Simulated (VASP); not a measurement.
Input for VASP

POSCAR:
```
KH
1
    0.0000000000     2.7314092423     2.7314092423
    2.7314092423     0.0000000000     2.7314092423
    2.7314092423     2.7314092423     0.0000000000
K H
1 1
Direct
  0.0000000000   0.0000000000   0.0000000000
  0.5000000000   0.5000000000   0.5000000000
```

### KPOINTS
```
Automatic mesh
0
Gamma
9 9 9
0 0 0
```

INCAR:
```
SYSTEM  =  KH
PREC  =  Accurate; ENCUT  =  400; LREAL  =  F
LASPH  =  T
EDIFF  =  1E-7; NELM  =  100; ALGO  =  Normal
ISMEAR  =  -5
ISIF  =  2
LWAVE  =  F; LCHARG  =  T; LORBIT  =  11
NEDOS  =  601
```

POTCAR, in this order: K_sv H (LDA.64 set). Program: vasp_std.

Q: Write an equivalent input for Quantum ESPRESSO's pw.x.

A: One equivalent input (not run):
```
&CONTROL
  calculation = 'scf'
  pseudo_dir = './pseudo'
  outdir = './out'
  tprnfor = .true.
  tstress = .true.
/
&SYSTEM
  ibrav = 0
  nat = 2
  ntyp = 2
  ecutwfc = 74
  occupations = 'tetrahedra'
  input_dft = 'pz'
/
&ELECTRONS
  conv_thr = 7.3e-09
  electron_maxstep = 100
/
ATOMIC_SPECIES
  K 39.098 K.upf
  H 1.008 H.upf
CELL_PARAMETERS angstrom
     0.0000000    2.7314092    2.7314092
     2.7314092    0.0000000    2.7314092
     2.7314092    2.7314092    0.0000000
ATOMIC_POSITIONS crystal
  K    0.0000000  0.0000000  0.0000000
  H    0.5000000  0.5000000  0.5000000
K_POINTS automatic
  9 9 9 0 0 0
```
What does not carry over: the potentials are each code's own (VASP's PAW set, PseudoDojo norm-conserving files in pw.x), so ENCUT and ecutwfc are chosen apart and not converted; conv_thr bounds pw.x's estimated SCF error, while EDIFF bounds the energy change between steps.

The structure comes from a computed database's KH entry (Fm-3m); how it stands against other phases isn't given here. It was relaxed first, which changed the volume by -11 %.
